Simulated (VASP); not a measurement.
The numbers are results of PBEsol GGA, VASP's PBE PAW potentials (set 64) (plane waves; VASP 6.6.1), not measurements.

VASP input:

**POSCAR**
```
Be3Fe
1.0
  3.2390000000   0.0000000000   0.0000000000
  0.0000000000   3.2390000000   0.0000000000
  0.0000000000   0.0000000000   3.2390000000
Be Fe
3 1
Cart
  0.0205417380   1.6178610660   1.6175209710
  1.5949257070   0.0213255760   1.6293627550
  1.6045552540   1.6219130550  -0.0209790030
  0.0189773010  -0.0220996970   0.0130952770
```

File KPOINTS:
```
K-points
0
G
 6 6 6
0 0 0
```

**INCAR**
```
SYSTEM = Be3Fe
PREC = Accurate
ENCUT = 300
EDIFF = 1E-6
NELM = 100
ALGO = Normal
LREAL = .FALSE.
LASPH = .TRUE.
ISMEAR = 0
SIGMA = 0.2
GGA = PS
LMAXMIX = 4
LWAVE = .FALSE.
LCHARG = .FALSE.
ISIF = 2
ISPIN = 2
LORBIT = 11
```

POTCAR, in this order: Be Fe (PBE.64 set). Program: vasp_std. The INCAR's line for the spin-polarised start is left out here.

What VASP printed:

### OSZICAR
```
       N       E                     dE             d eps       ncg     rms          rms(c)
DAV:   1     0.260573217338E+02    0.26057E+02   -0.43368E+03  5976   0.669E+02
DAV:   2    -0.243923021884E+02   -0.50450E+02   -0.45282E+02  5879   0.165E+02
DAV:   3    -0.261174547613E+02   -0.17252E+01   -0.16825E+01  7711   0.349E+01
DAV:   4    -0.261397371034E+02   -0.22282E-01   -0.22250E-01  6732   0.392E+00
DAV:   5    -0.261401023813E+02   -0.36528E-03   -0.36515E-03  7822   0.509E-01    0.220E+01
DAV:   6    -0.375932712977E+02   -0.11453E+02   -0.10582E+02  6881   0.163E+02    0.432E+01
DAV:   7    -0.216079926961E+02    0.15985E+02   -0.58569E+01  7020   0.120E+02    0.561E+00
DAV:   8    -0.217630061569E+02   -0.15501E+00   -0.12995E+00  6395   0.906E+00    0.338E+00
DAV:   9    -0.217539113438E+02    0.90948E-02   -0.51264E-02  8010   0.360E+00    0.211E+00
DAV:  10    -0.217518346642E+02    0.20767E-02   -0.14414E-02  7428   0.161E+00    0.727E-01
DAV:  11    -0.217509555097E+02    0.87915E-03   -0.17232E-03  7573   0.567E-01    0.368E-01
DAV:  12    -0.217509370679E+02    0.18442E-04   -0.13769E-04  7375   0.141E-01    0.157E-01
DAV:  13    -0.217509096551E+02    0.27413E-04   -0.12245E-05  7299   0.451E-02    0.640E-02
DAV:  14    -0.217509084412E+02    0.12138E-05   -0.45521E-06  6976   0.273E-02    0.291E-02
DAV:  15    -0.217509082629E+02    0.17832E-06   -0.12516E-06  3882   0.139E-02
   1 F= -.21750908E+02 E0= -.21739465E+02  d E =-.228858E-01  mag=     1.5606
```

OUTCAR:
```
------------------------ aborting loop because EDIFF is reached ----------------------------------------
  FORCE on cell =-STRESS in cart. coord.  units (eV):
  Direction    XX          YY          ZZ          XY          YZ          ZX
  --------------------------------------------------------------------------------------
  Total       -0.5379095     -0.5298964     -0.5333288     -0.0357310      0.0075212      0.0168763
  in kB      -25.3622007    -24.9843889    -25.1462249     -1.6847021      0.3546228      0.7957126
  external PRESSURE =     -25.1642715 kB  Pullay stress =       0.0000000 kB
  volume of cell :       33.98
      direct lattice vectors                 reciprocal lattice vectors
     3.239000000  0.000000000  0.000000000     0.308737265  0.000000000  0.000000000
     0.000000000  3.239000000  0.000000000     0.000000000  0.308737265  0.000000000
     0.000000000  0.000000000  3.239000000     0.000000000  0.000000000  0.308737265
 POSITION                                       TOTAL-FORCE (eV/Angst)
 -----------------------------------------------------------------------------------
      0.02054      1.61786      1.61752        -0.195287     -0.049004      0.045555
      1.59493      0.02133      1.62936         0.345258     -0.228246     -0.066783
      1.60456      1.62191      3.21802         0.254040     -0.088697      0.218850
      0.01898      3.21690      0.01310        -0.404011      0.365947     -0.197622
 -----------------------------------------------------------------------------------
    total drift:                               -0.000762      0.000626     -0.000758
  FREE ENERGIE OF THE ION-ELECTRON SYSTEM (eV)
  ---------------------------------------------------
  free  energy   TOTEN  =       -21.7509082629 eV

  energy  without entropy=      -21.7280224391  energy(sigma->0) =      -21.73946535

 total charge

# of ion       s       p       d       tot
------------------------------------------
    1        0.444   0.732   0.000   1.175
    2        0.444   0.732   0.000   1.176
    3        0.444   0.732   0.000   1.175
    4        0.470   0.595   6.437   7.502
--------------------------------------------------
tot          1.801   2.790   6.437  11.028

 magnetization (x)

# of ion       s       p       d       tot
------------------------------------------
    1       -0.009  -0.008   0.000  -0.018
    2       -0.009  -0.008   0.000  -0.018
    3       -0.009  -0.008   0.000  -0.018
    4        0.031   0.015   1.535   1.581
--------------------------------------------------
tot          0.003  -0.010   1.535   1.528
```
(Selected blocks of OUTCAR.)

**OUTCAR**
```
 val. band max:        6.5368961270   @ k =   0.5000   0.1667   0.5000

 cond. band min:       6.5966839786   @ k =   0.0000   0.0000   0.3333


 Fermi energy:         6.5813655512

 spin component 1

 k-point     1 :       0.0000    0.0000    0.0000
  band No.  band energies     occupation
      1      -3.7895      1.00000
      2       3.0691      1.00000
      3       3.0700      1.00000
      4       4.9243      1.00000
      5       4.9260      1.00000
      6       4.9339      1.00000
      7       5.8535      1.00000
      8       5.8570      1.00000
      9       5.8620      1.00000
     10      12.3652      0.00000
     11      14.3301      0.00000
     12      14.3369      0.00000
     13      16.0761      0.00000

 k-point     2 :       0.1667    0.0000    0.0000
  band No.  band energies     occupation
      1      -3.4604      1.00000
      2       2.6609      1.00000
      3       3.0435      1.00000
      4       4.3316      1.00000
      5       4.3339      1.00000
      6       4.9509      1.00000
      7       5.1060      1.00000
      8       6.7830      0.07699
      9       6.7858      0.07412
     10      12.8706      0.00000
     11      14.2031      0.00000
     12      15.3544      0.00000
     13      15.3689      0.00000

 k-point     3 :       0.0000    0.1667    0.0000
  band No.  band energies     occupation
      1      -3.4604      1.00000
      2       2.6589      1.00000
      3       3.0437      1.00000
      4       4.3304      1.00000
      5       4.3357      1.00000
      6       4.9494      1.00000
      7       5.1039      1.00000
      8       6.7865      0.07343
      9       6.7904      0.06967
     10      12.8653      0.00000
     11      14.1970      0.00000
     12      15.3514      0.00000
     13      15.3751      0.00000

 k-point     4 :       0.0000    0.0000    0.1667
  band No.  band energies     occupation
      1      -3.4603      1.00000
...
```

At this cut-off the stress carries a Pulay error, which pulls relaxed volumes low. The run has a spin-polarised start.

The structure comes from a computed database's Be3Fe entry; how it stands against other phases isn't given here. The cell was not relaxed at this level, atoms are displaced from their ideal sites. The k-mesh is coarse (spacing up to 0.32 per Å, 2π included), so the numbers may not be converged in it.
